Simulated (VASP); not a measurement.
# Si (a cell with a defect) in VASP: notebook, part 2 of 3

VASP 6.6.1. The steps go on from the part before.

## Step 3: Single point, PBEsol

File INCAR:

```
SYSTEM = Si
ALGO     = Normal         ! electronic algorithm
EDIFF    = 1E-6           ! SCF threshold, eV
ENCUT    = 520            ! plane-wave cutoff, eV
GGA      = PS             ! functional
ISIF     = 2              ! what is computed and relaxed
ISMEAR   = -1             ! smearing method
LASPH    = .TRUE.         ! aspherical terms in the spheres
LCHARG   = .TRUE.         ! write CHGCAR
LELF     = .TRUE.         ! ELF
LREAL    = Auto         
LVHAR    = .TRUE.       
LWAVE    = .FALSE.        ! write WAVECAR
NBANDS   = 48             ! bands
NELM     = 80             ! most SCF steps
PREC     = Accurate       ! precision mode
SIGMA    = 0.05           ! smearing width, eV
```

File KPOINTS:

```
k-points
0
G
  2 2 2
  0 0 0
```

File POSCAR:

```
Si
1.0
    0.0000000000      5.4300000000      5.4300000000
    5.4300000000      0.0000000000      5.4300000000
    5.4300000000      5.4300000000      0.0000000000
Si
17
Direct
    0.0075690608     -0.0196132597     -0.0049907919
    0.1441988950      0.1085451197      0.1086372007
    0.1228453039     -0.0287200737      0.4613904236
    0.1749447514      0.1474493554      0.6035819521
   -0.0288581952      0.4976979742     -0.0043278085
    0.0947053407      0.6159208103      0.1147053407
   -0.0183333333      0.4926979742      0.4877440147
    0.1073296501      0.6252854512      0.6217863720
    0.5452025783      0.0333057090     -0.0309116022
    0.6191436464      0.1093646409      0.1592541436
    0.5426335175     -0.0181031308      0.5286556169
    0.7261418048      0.1150736648      0.5862523020
    0.4759668508      0.4943646409      0.0510681400
    0.6020349908      0.6764180479      0.1308379374
    0.4907918969      0.4878821363      0.4899079190
    0.5944014733      0.6233333333      0.6469060773
   -0.1391068140      0.3542449355      0.8638581952
```

Potentials or basis: VASP PAW PBE potentials, release 64 (Si).

The run is started by

```
$ cat potpaw_PBE.64/Si/POTCAR > POTCAR
$ mpirun -np 1 vasp_std > vasp.out
```

It took 2.5 min on 1 thread of Intel Xeon 6975P-C (Granite Rapids), shared host; peak memory 0.45 GiB.

Results (log left out):

- Free energy: -92.1590 eV
- Pressure: 1.3 GPa
- Largest force: 2.407 eV/Å
- Band gap on the k mesh: zero (band 34 reaches 6.71 eV, above the bottom of band 35 at 6.46 eV)

Forces on the atoms (eV/Å):
```
Si  -0.054 -0.073  0.372
Si  -0.317  0.171  1.360
Si   0.875 -0.590 -0.759
Si  -0.899  0.903 -1.157
Si  -0.467  0.168 -0.418
Si  -0.061  1.121  0.689
Si   1.001 -0.783  1.098
Si  -0.795  0.164  0.172
Si  -0.628 -2.106 -0.980
Si   0.928  0.897  0.808
Si   0.062  0.080  0.463
Si   0.476 -0.202 -0.222
Si  -0.152 -0.637  0.495
Si  -0.929  0.160 -0.774
Si   0.716  1.059  0.207
Si  -0.452  0.021 -0.939
Si   0.695 -0.352 -0.416
```

Stress tensor (GPa, compression positive):
```
 1.62  0.65  1.60
 0.65  1.69 -1.68
 1.60 -1.68  0.64
```

Levels at points of the mesh, in eV from the Fermi level:
| k point | band 30 | band 31 | band 32 | band 33 | band 34 | band 35 | band 36 | band 37 | band 38 | band 39 |
| --- | --- | --- | --- | --- | --- | --- | --- | --- | --- | --- |
| (0.00, 0.00, 0.00) | -1.29 | -0.95 | -0.71 | -0.51 | -0.35 | -0.26 | 0.06 | 0.20 | 0.25 | 0.43 |
| (0.50, 0.00, 0.00) | -1.52 | -1.31 | -1.26 | -0.88 | -0.32 | 0.35 | 0.63 | 0.67 | 0.90 | 1.20 |
| (0.00, 0.50, 0.00) | -1.46 | -1.24 | -1.08 | -0.72 | -0.32 | 0.35 | 0.67 | 0.79 | 0.94 | 1.06 |
| (0.00, 0.00, 0.50) | -1.35 | -1.18 | -1.09 | -0.94 | -0.50 | 0.27 | 0.50 | 0.79 | 0.91 | 1.15 |
| (0.50, 0.50, 0.50) | -1.44 | -1.23 | -1.15 | -0.94 | -0.36 | 0.24 | 0.33 | 0.80 | 1.08 | 1.15 |
| (0.50, 0.50, 0.00) | -1.82 | -1.45 | -1.36 | -0.82 | -0.02 | 0.51 | 0.92 | 0.97 | 1.33 | 1.44 |
| (0.00, 0.50, 0.50) | -1.86 | -1.61 | -1.34 | -0.64 | -0.01 | 0.58 | 0.80 | 1.15 | 1.33 | 1.49 |
| (0.50, 0.00, 0.50) | -1.75 | -1.62 | -1.44 | -0.85 | -0.02 | 0.62 | 0.82 | 1.08 | 1.17 | 1.60 |

Caveat: the k points lie up to 0.50 Å⁻¹ apart; the PAW data sets were made with another functional, which shifts forces and pressure a little.

## Step 4: Single point, PBEsol

File INCAR:

```
SYSTEM = Si
ALGO = Normal
EDIFF = 1E-6
ENCUT = 520
GGA = PS
ISIF = 2
ISMEAR = -1
LASPH = .True.
LCHARG = .False.
LREAL = Auto
LWAVE = .False.
NBANDS = 48
NELM = 60
PREC = Accurate
SIGMA = 0.05
```

File KPOINTS:

```
k-points
0
Gamma
  2 2 2
  0 0 0
```

File POSCAR:

```
Si
1.0
    0.0000000000      5.4300000000      5.4300000000
    5.4300000000      0.0000000000      5.4300000000
    5.4300000000      5.4300000000      0.0000000000
Si
17
Direct
    0.0854143646     -0.0324493554     -0.0364272560
    0.1752946593      0.0960497238      0.1296408840
   -0.0062891344      0.0340239411      0.5050920810
    0.1790699816      0.1558839779      0.5795119705
    0.0181031308      0.4256721915     -0.0746224678
    0.0330662983      0.6198066298      0.1136740331
    0.0295948435      0.5230018416      0.4557274401
    0.1433333333      0.6667587477      0.5681583794
    0.5554235727     -0.0625506446      0.0750920810
    0.6940239411      0.1002854512      0.1539686924
    0.5332044199      0.0931491713      0.4966850829
    0.6216758748      0.1561325967      0.7009760589
    0.4479005525      0.4636279926      0.0442541436
    0.6282320442      0.5531675875      0.1553038674
    0.5085911602      0.5265285451      0.5197145488
    0.6208839779      0.6870349908      0.6529465930
   -0.2058931860      0.3089871087      0.7746777164
```

Potentials or basis: VASP PAW PBE potentials, release 64 (Si).

The run is started by

```
$ cat potpaw_PBE.64/Si/POTCAR > POTCAR
$ mpirun -np 1 vasp_std > vasp.out
```

OUTCAR:

```text
SYSTEM = Si
   EDIFF = 1E-6
   ENCUT = 520
   GGA = PS
   ISIF = 2
   ISMEAR = -1
   LASPH = .True.
   LREAL = Auto
   NELM = 60
   PREC = Accurate

 ion  position               nearest neighbor table
   1  0.085  0.968  0.964-   2 2.43   4 2.44   6 2.48  10 2.50  17 2.75
   2  0.175  0.096  0.130-   5 2.28   3 2.40   1 2.43   9 2.43
   3  0.994  0.034  0.505-   8 2.34  12 2.40   2 2.40   4 2.43  17 3.01
   4  0.179  0.156  0.580-  11 2.30   7 2.31   3 2.43   1 2.44  17 2.49
   5  0.018  0.426  0.925-   2 2.28   8 2.44  14 2.56   6 2.61  17 3.11
   6  0.033  0.620  0.114-   7 2.33   1 2.48   5 2.61  13 2.64
[... 616 lines left out ...]
  in kB      -15.0904398    -15.2029166    -26.4920651      0.4213641    -14.9334229      4.7454903
  external PRESSURE =     -18.9284738 kB  Pullay stress =       0.0000000 kB

 VOLUME and BASIS-vectors are now :
 -----------------------------------------------------------------------------
  energy-cutoff  :      520.00
  volume of cell :      320.21
      direct lattice vectors                 reciprocal lattice vectors
     0.000000000  5.430000000  5.430000000    -0.092081031  0.092081031  0.092081031
     5.430000000  0.000000000  5.430000000     0.092081031 -0.092081031  0.092081031
     5.430000000  5.430000000  0.000000000     0.092081031  0.092081031 -0.092081031

 POSITION                                       TOTAL-FORCE (eV/Angst)
 -----------------------------------------------------------------------------------
     10.48600      5.69600      5.71760         0.259474      0.235146     -0.669596
      1.22550      1.65580      1.47340        -0.482518      0.692472     -0.461633
      2.92740      8.13850      5.58060        -0.164573     -0.037960      0.450468
      3.99320      4.11910      1.81880        -0.251539     -0.098810     -1.046051
      7.33620      5.12310      2.40970         1.596721     -0.849933      0.152543
      3.98280      0.79680      3.54510        -0.472486      0.117508      1.017592
[... 9 lines left out ...]
      7.27610      6.91690      7.10200        -0.517426     -0.399901     -0.293614
      5.88430      8.51850      5.98980         0.483554      0.464794     -0.004416
 -----------------------------------------------------------------------------------
    total drift:                                0.005925     -0.003072     -0.005179

  FREE ENERGIE OF THE ION-ELECTRON SYSTEM (eV)
  ---------------------------------------------------
  free  energy   TOTEN  =       -91.3281342709 eV

  energy  without entropy=      -91.2774656314  energy(sigma->0) =      -91.30279995
```

OSZICAR:

```text
N       E                     dE             d eps       ncg     rms          rms(c)
DAV:   1     0.149104072618E+03    0.14910E+03   -0.25834E+04   768   0.117E+03
DAV:   2    -0.777564363482E+02   -0.22686E+03   -0.21494E+03   912   0.168E+02
DAV:   3    -0.925092127375E+02   -0.14753E+02   -0.14327E+02   984   0.367E+01
DAV:   4    -0.928508050649E+02   -0.34159E+00   -0.33975E+00   960   0.671E+00
DAV:   5    -0.928582910286E+02   -0.74860E-02   -0.74798E-02   944   0.983E-01    0.133E+01
DAV:   6    -0.917034787359E+02    0.11548E+01   -0.12394E+00   896   0.343E+00    0.775E+00
DAV:   7    -0.913347486455E+02    0.36873E+00   -0.10345E+00   936   0.294E+00    0.129E+00
DAV:   8    -0.913297154142E+02    0.50332E-02   -0.71390E-02   896   0.974E-01    0.578E-01
DAV:   9    -0.913282208003E+02    0.14946E-02   -0.66456E-03   960   0.276E-01    0.246E-01
DAV:  10    -0.913281194612E+02    0.10134E-03   -0.98601E-04   912   0.992E-02    0.987E-02
DAV:  11    -0.913281342820E+02   -0.14821E-04   -0.11189E-04   912   0.399E-02    0.299E-02
DAV:  12    -0.913281337941E+02    0.48796E-06   -0.10731E-05   936   0.114E-02    0.123E-02
DAV:  13    -0.913281342709E+02   -0.47678E-06   -0.22660E-06   624   0.538E-03
   1 F= -.91328134E+02 E0= -.91302800E+02  d E =-.506686E-01
```

Run time: 2.2 min. Hardware: 1 thread of Intel Xeon 6975P-C (Granite Rapids), shared host; peak memory 0.46 GiB.

Results:

```yaml
Free_energy: -91.3281 eV
Pressure: -1.9 GPa
Largest_force: 1.815 eV/Å
Band_gap_on_the_k_mesh: zero (band 34 reaches 6.81 eV, above the bottom of band 35 at 6.52 eV)
```

Forces on the atoms (eV/Å):
```
Si   0.259  0.235 -0.670
Si  -0.483  0.692 -0.462
Si  -0.165 -0.038  0.450
Si  -0.252 -0.099 -1.046
Si   1.597 -0.850  0.153
Si  -0.472  0.118  1.018
Si   0.514 -0.840  0.115
Si   0.125  0.627 -0.414
Si  -0.338 -0.472 -0.264
Si  -0.944 -0.447  0.082
Si  -0.492  0.555 -0.837
Si  -0.076  0.695  0.299
Si   0.551 -0.348  0.343
Si   0.050 -0.065  0.831
Si   0.159  0.172  0.699
Si  -0.517 -0.400 -0.294
Si   0.484  0.465 -0.004
```

Caveat: the k points lie up to 0.50 Å⁻¹ apart; the PAW data sets were made with another functional, which shifts forces and pressure a little.

## Step 5: Single point, PBEsol

File INCAR:

```
ALGO     = Normal         # electronic algorithm
EDIFF    = 1E-7           # SCF threshold, eV
ENCUT    = 520            # plane-wave cutoff, eV
GGA      = PS             # functional
ISIF     = 2              # what is computed and relaxed
ISMEAR   = -1             # smearing method
LASPH    = T              # aspherical terms in the spheres
LCHARG   = T              # write CHGCAR
LELF     = T              # ELF
LREAL    = Auto         
LVHAR    = T            
LWAVE    = F              # write WAVECAR
NBANDS   = 48             # bands
NELM     = 100            # most SCF steps
PREC     = Accurate       # precision mode
SIGMA    = 0.05           # smearing width, eV
```

File KPOINTS:

```
k-points
0
Gamma
  2 2 2
```

File POSCAR:

```
Si
1.0
    0.0000000000      5.4300000000      5.4300000000
    5.4300000000      0.0000000000      5.4300000000
    5.4300000000      5.4300000000      0.0000000000
Si
17
Direct
    0.2000736648     -0.0605340700     -0.1601104972
    0.1681307551      0.1134898711      0.0558655617
    0.1339779006     -0.0328729282      0.4554880295
    0.2427716390      0.2066942910      0.4956445672
   -0.0337200737      0.4793001842     -0.0150092081
    0.1060497238      0.5936924494      0.1286648250
   -0.0388121547      0.5422744015      0.5085174954
    0.1173756906      0.6229005525      0.6430847145
    0.5502117864      0.0013167587     -0.0264732965
    0.6733333333      0.1177163904      0.1431675875
    0.6010405157      0.0062154696      0.5080018416
    0.7497882136      0.1093462247      0.6397882136
    0.4683149171      0.5243370166     -0.0047605893
    0.6117679558      0.6191712707      0.1288766114
    0.4975322284      0.5092265193      0.4990423573
    0.5811418048      0.6486924494      0.6410313076
   -0.0993462247      0.2547605893      0.8346869245
```

The run is started by

```
$ cat potpaw_PBE.64/Si/POTCAR > POTCAR
$ mpirun -np 1 vasp_std > vasp.out
```

Run time: 2.7 min. Hardware: 1 thread of Intel Xeon 6975P-C (Granite Rapids), shared host; peak memory 0.45 GiB.

The run converged. Its results:

```yaml
Free_energy: -91.0429 eV
Pressure: 0.2 GPa
Largest_force: 2.374 eV/Å
Band_gap_on_the_k_mesh: zero (band 34 reaches 6.70 eV, above the bottom of band 35 at 6.40 eV)
```

Forces on the atoms (eV/Å):
```
Si   0.008  0.652 -0.697
Si   0.016  1.077 -0.327
Si   0.555 -1.162  0.691
Si  -1.242 -0.325 -0.177
Si   0.383  1.976 -0.133
Si   0.451 -0.590 -0.050
Si  -0.405 -0.566  0.817
Si  -1.176 -0.715  1.438
Si   1.509  1.333 -1.258
Si   0.223 -1.070 -1.536
Si  -0.037  0.037 -0.337
Si  -0.419 -1.506  1.616
Si   0.218  1.874 -1.222
Si   0.936 -1.134  0.082
Si  -0.698  0.814 -0.891
Si   0.031 -0.568  1.505
Si  -0.354 -0.127  0.479
```

Stress tensor (GPa, compression positive):
```
 0.24  0.01 -4.27
 0.01 -1.32 -2.76
-4.27 -2.76  1.57
```

Levels at points of the mesh, in eV from the Fermi level:
```
           k point  band 30  band 31  band 32  band 33  band 34  band 35  band 36  band 37  band 38  band 39
(0.00, 0.00, 0.00)    -1.04    -0.92    -0.79    -0.52    -0.34    -0.16     0.14     0.31     0.62     0.70
(0.50, 0.00, 0.00)    -1.25    -1.09    -0.81    -0.49    -0.37     0.12     0.54     0.71     1.15     1.49
(0.00, 0.50, 0.00)    -1.31    -1.23    -0.89    -0.65    -0.54     0.27     0.40     0.89     0.92     1.10
(0.00, 0.00, 0.50)    -1.64    -0.99    -0.80    -0.55    -0.20     0.32     0.63     0.96     1.15     1.35
(0.50, 0.50, 0.50)    -1.38    -1.22    -0.76    -0.62    -0.30    -0.11     0.22     0.89     1.24     1.39
(0.50, 0.50, 0.00)    -1.47    -1.26    -1.19    -0.82     0.14     0.38     0.88     1.15     1.32     1.63
(0.00, 0.50, 0.50)    -1.60    -1.35    -0.82    -0.36    -0.04     0.22     1.09     1.31     1.47     1.65
(0.50, 0.00, 0.50)    -1.48    -1.17    -1.06    -0.56     0.07     0.46     1.00     1.13     1.41     1.49
```

Caveat: the k points lie up to 0.50 Å⁻¹ apart; the PAW data sets were made with another functional, which shifts forces and pressure a little.

## Step 6: Single point, PBEsol

File INCAR:

```
SYSTEM = Si
PREC     = Accurate       ! precision mode
ENCUT    = 520            ! plane-wave cutoff, eV
EDIFF    = 1E-6           ! SCF threshold, eV
ISMEAR   = -1             ! smearing method
SIGMA    = 0.05           ! smearing width, eV
LREAL    = Auto         
LASPH    = .TRUE.         ! aspherical terms in the spheres
NELM     = 80             ! most SCF steps
ALGO     = Normal         ! electronic algorithm
ISIF     = 2              ! what is computed and relaxed
LWAVE    = .FALSE.        ! write WAVECAR
LCHARG   = .TRUE.         ! write CHGCAR
GGA      = PS             ! functional
LELF     = .TRUE.         ! ELF
LVHAR    = .TRUE.       
NBANDS   = 48             ! bands
```

File KPOINTS:

```
Automatic mesh
0
G
  2 2 2
  0 0 0
```

File POSCAR:

```
Si
1.0
    0.0000000000      5.4300000000      5.4300000000
    5.4300000000      0.0000000000      5.4300000000
    5.4300000000      5.4300000000      0.0000000000
Si
17
Direct
    0.1441436464     -0.0498526703     -0.1402394107
    0.1857826888      0.1019889503      0.0638858195
    0.0366850829      0.0039963168      0.4261878453
    0.1985727440      0.1707642726      0.4475414365
    0.0208011050      0.4768784530      0.0168232044
    0.1130847145      0.6152025783      0.1237661142
    0.0050552486      0.5122928177      0.5041344383
    0.1622836096      0.6394106814      0.6353591160
    0.5686279926     -0.0205616943     -0.0602670350
    0.6732136280      0.0622007366      0.1438766114
    0.5462154696     -0.0550000000      0.4991436464
    0.6663904236      0.1008287293      0.5630202578
    0.4750552486      0.4446500921      0.0907090239
    0.6425046041      0.6094659300      0.1201657459
    0.5328268877      0.4940423573      0.5221823204
    0.5876519337      0.5924953959      0.7241712707
   -0.1669889503      0.2328453039      0.7392725599
```

Potentials or basis: VASP PAW PBE potentials, release 64 (Si).

The run is started by

```
$ cat potpaw_PBE.64/Si/POTCAR > POTCAR
$ mpirun -np 1 vasp_std > vasp.out
```

OUTCAR:

```text
SYSTEM = Si
   PREC = Accurate
   ENCUT = 520
   EDIFF = 1E-6
   ISMEAR = -1
   LREAL = Auto
   LASPH = .TRUE.
   NELM = 80
   ISIF = 2
   GGA = PS

 ion  position               nearest neighbor table
   1  0.144  0.950  0.860-   6 2.39  17 2.51   2 2.57   4 2.66  11 2.94  10 3.07
   2  0.186  0.102  0.064-   3 2.28   9 2.40   5 2.41   1 2.57
   3  0.037  0.004  0.426-   2 2.28   4 2.28  12 2.33   8 2.39  17 3.01
   4  0.199  0.171  0.448-   3 2.28   7 2.42  11 2.46  17 2.56   1 2.66   6 3.03  13 3.05  10 3.13

   5  0.021  0.477  0.017-   6 2.12  14 2.38   2 2.41   8 2.42
   6  0.113  0.615  0.124-   5 2.12  13 2.34   1 2.39   7 2.40   4 3.03
[... 615 lines left out ...]
  Total       -1.3497511      0.0047386      5.4974558      3.1373914      1.9347141      2.0736873
  in kB       -6.7535917      0.0237099     27.5069759     15.6981979      9.6805024     10.3758663
  external PRESSURE =       6.9256981 kB  Pullay stress =       0.0000000 kB

 VOLUME and BASIS-vectors are now :
 -----------------------------------------------------------------------------
  energy-cutoff  :      520.00
  volume of cell :      320.21
      direct lattice vectors                 reciprocal lattice vectors
     0.000000000  5.430000000  5.430000000    -0.092081031  0.092081031  0.092081031
     5.430000000  0.000000000  5.430000000     0.092081031 -0.092081031  0.092081031
     5.430000000  5.430000000  0.000000000     0.092081031  0.092081031 -0.092081031

 POSITION                                       TOTAL-FORCE (eV/Angst)
 -----------------------------------------------------------------------------------
      9.82780      5.45120      5.94200         0.802470     -0.014833      0.392305
      0.90070      1.35570      1.56260        -1.173918     -0.775023      0.505201
      2.33590      2.51340      0.22090        -0.198566      0.534943     -1.189012
      3.35740      3.50840      2.00550         0.567051      0.985337      0.907848
      2.68080      0.20430      2.70240        -2.451194     -1.998236     -1.567893
      4.01260      1.28610      3.95460         2.222047      1.463270      1.402545
[... 9 lines left out ...]
      7.14950      7.12320      6.40820        -0.397938     -0.296218      1.164300
      5.27860      8.53750      5.78760        -0.445987      1.057999     -0.510709
 -----------------------------------------------------------------------------------
    total drift:                               -0.004314      0.002999     -0.003172

  FREE ENERGIE OF THE ION-ELECTRON SYSTEM (eV)
  ---------------------------------------------------
  free  energy   TOTEN  =       -91.1783517472 eV

  energy  without entropy=      -91.1436012458  energy(sigma->0) =      -91.16097650
```

OSZICAR:

```text
N       E                     dE             d eps       ncg     rms          rms(c)
DAV:   1     0.152236099089E+03    0.15224E+03   -0.26044E+04   768   0.118E+03
DAV:   2    -0.780311549643E+02   -0.23027E+03   -0.21786E+03   920   0.169E+02
DAV:   3    -0.925340124026E+02   -0.14503E+02   -0.14111E+02   976   0.367E+01
DAV:   4    -0.928617911924E+02   -0.32778E+00   -0.32594E+00   952   0.670E+00
DAV:   5    -0.928698528591E+02   -0.80617E-02   -0.80540E-02   968   0.100E+00    0.139E+01
DAV:   6    -0.916133963100E+02    0.12565E+01   -0.10809E+00   896   0.322E+00    0.814E+00
DAV:   7    -0.911844536474E+02    0.42894E+00   -0.13051E+00   936   0.336E+00    0.971E-01
DAV:   8    -0.911787790700E+02    0.56746E-02   -0.12081E-01   896   0.127E+00    0.626E-01
DAV:   9    -0.911783024915E+02    0.47658E-03   -0.97647E-03   960   0.325E-01    0.259E-01
DAV:  10    -0.911783089180E+02   -0.64265E-05   -0.76665E-04   912   0.933E-02    0.111E-01
DAV:  11    -0.911783509714E+02   -0.42053E-04   -0.13704E-04   912   0.437E-02    0.270E-02
DAV:  12    -0.911783508018E+02    0.16963E-06   -0.14423E-05   920   0.139E-02    0.158E-02
DAV:  13    -0.911783517472E+02   -0.94549E-06   -0.43041E-06   896   0.702E-03
   1 F= -.91178352E+02 E0= -.91160976E+02  d E =-.347505E-01
```

It took 2.1 min on 1 thread of Intel Xeon 6975P-C (Granite Rapids), shared host; peak memory 0.46 GiB.

Results:

```yaml
Free_energy: -91.1784 eV
Pressure: 0.7 GPa
Largest_force: 3.530 eV/Å
Band_gap_on_the_k_mesh: zero (band 34 reaches 6.84 eV, above the bottom of band 35 at 6.33 eV)
```

Forces on the atoms (eV/Å):
```
Si   0.802 -0.015  0.392
Si  -1.174 -0.775  0.505
Si  -0.199  0.535 -1.189
Si   0.567  0.985  0.908
Si  -2.451 -1.998 -1.568
Si   2.222  1.463  1.403
Si   0.690  0.166  0.586
Si  -0.470 -0.651 -0.941
Si   0.876  0.455 -0.292
Si  -1.452 -1.775  1.035
Si   0.063 -0.703 -2.247
Si   2.522  0.913  1.787
Si  -0.398  0.696 -0.642
Si   0.803  0.948  0.062
Si  -1.558 -1.007 -0.453
Si  -0.398 -0.296  1.164
Si  -0.446  1.058 -0.511
```

Caveat: the k points lie up to 0.50 Å⁻¹ apart; the PAW data sets were made with another functional, which shifts forces and pressure a little.

[end of part 2 of 3]
